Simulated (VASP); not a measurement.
TaO2, 3 atoms in the cell. The structure is trigonal, space group R-3m (No. 166). The conventional cell has a = 3.056 Å, b = 3.056 Å, c = 13.860 Å, α = 90.00°, β = 90.00°, γ = 120.00°. Ta (site symmetry -3m) is surrounded by 6 O at 2.09 Å. O (site symmetry 3m) is surrounded by 3 Ta at 2.09 Å. The cell was built by a generator and needn't be a form met in nature.

* Program: VASP 6.6.1
* Task: single point
* Functional: PBE
* Potentials or basis: VASP PAW PBE potentials, release 64 (Ta_pv, O)
* Cutoff: 520 eV
* k mesh: 7 × 7 × 7
* Occupations: gaussian, width 0.05 eV
* Spin: collinear spin, ferromagnetic start
* Starting moments: [0.5, 0.0, 0.0] μB
* Hubbard terms: Ta d U = 5 eV
* Further INCAR settings: ALGO = Normal; EDIFF = 1e-06; NBANDS = 22

Potentials or basis: VASP PAW PBE potentials, release 64 (Ta_pv, O).

Run with:

```bash
$ cat potpaw_PBE.64/Ta_pv/POTCAR potpaw_PBE.64/O/POTCAR > POTCAR
$ mpirun -np 1 vasp_std > vasp.out
```

Hardware: 1 thread of Intel(R) Xeon(R) 6975P-C (Granite Rapids), on a shared host.

**Question.** Estimate the wall time of this run.

**Answer.** Wall time 110 s on 1 thread of Intel(R) Xeon(R) 6975P-C (Granite Rapids), on a shared host, peak memory 0.32 GiB. Counts: scf iterations 16, k points 44.
